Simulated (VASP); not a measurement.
A convergence study with VASP on P (atoms displaced from the space group 64 structure): a few settings are varied, all else stays as given below, so the limit is that of these other settings. The cell's lengths are 1 % over those of the tabulated start and one atom is moved, so it is off equilibrium.

```
CELL_PARAMETERS angstrom
      1.67155    -5.29240     0.00000
      1.67155     5.29240     0.00000
      0.00000     0.00000     4.42380
ATOMIC_POSITIONS crystal
  P  0.10170 0.89830 0.91940
  P  0.39830 0.60170 0.41940
  P  0.60170 0.39830 0.58060
  P  0.91643 0.11983 0.08060
```

Computed with PBE GGA, VASP's PBE PAW potentials (set 64) (plane waves; VASP). The last row used: LREAL = Auto, 600 eV cut-off, 6×6×4 Γ-centred mesh, Gaussian smearing of 0.050 eV, potentials P.

| setting | E (eV/atom) | pressure (GPa) | largest force (eV/Å) | plane waves |
|---|---|---|---|---|
| ENCUT = 300, LREAL = .FALSE., PREC = Normal | -5.3580 | -0.47 | 0.636 | 945 |
| ENCUT = 400, LREAL = .FALSE., PREC = Normal | -5.3616 | -0.28 | 0.638 | 1444 |
| ENCUT = 500, LREAL = .FALSE., PREC = Normal | -5.3617 | -0.31 | 0.638 | 2008 |
| ENCUT = 600, LREAL = .FALSE., PREC = Normal | -5.3618 | -0.30 | 0.638 | 2638 |
| ENCUT = 500, LREAL = .FALSE., PREC = Accurate | -5.3617 | -0.31 | 0.638 | 2008 |
| ENCUT = 600, LREAL = .FALSE., PREC = Accurate | -5.3618 | -0.29 | 0.638 | 2638 |
| ENCUT = 300, LREAL = Auto, PREC = Normal | -5.3586 | -0.47 | 0.639 | 945 |
| ENCUT = 400, LREAL = Auto, PREC = Normal | -5.3616 | -0.27 | 0.637 | 1444 |
| ENCUT = 500, LREAL = Auto, PREC = Normal | -5.3624 | -0.36 | 0.638 | 2008 |
| ENCUT = 600, LREAL = Auto, PREC = Normal | -5.3621 | -0.30 | 0.639 | 2638 |
| ENCUT = 300, LREAL = Auto, PREC = Accurate | -5.3584 | -0.48 | 0.636 | 945 |
| ENCUT = 400, LREAL = Auto, PREC = Accurate | -5.3621 | -0.28 | 0.638 | 1444 |
| ENCUT = 500, LREAL = Auto, PREC = Accurate | -5.3623 | -0.29 | 0.634 | 2008 |
| ENCUT = 600, LREAL = Auto, PREC = Accurate | (withheld) | -0.29 | 0.637 | 2638 |

### Question
Some entries are withheld; supply them.

### Answer

- ENCUT = 600, LREAL = Auto, PREC = Accurate, E (eV/atom): -5.3622

Left out are rungs that failed or repeat a setting and relaxations that didn't move; long series are thinned to 24 rows.

The compound is P in the black structure. The cell was not relaxed at this level, it is distorted from the ideal structure.
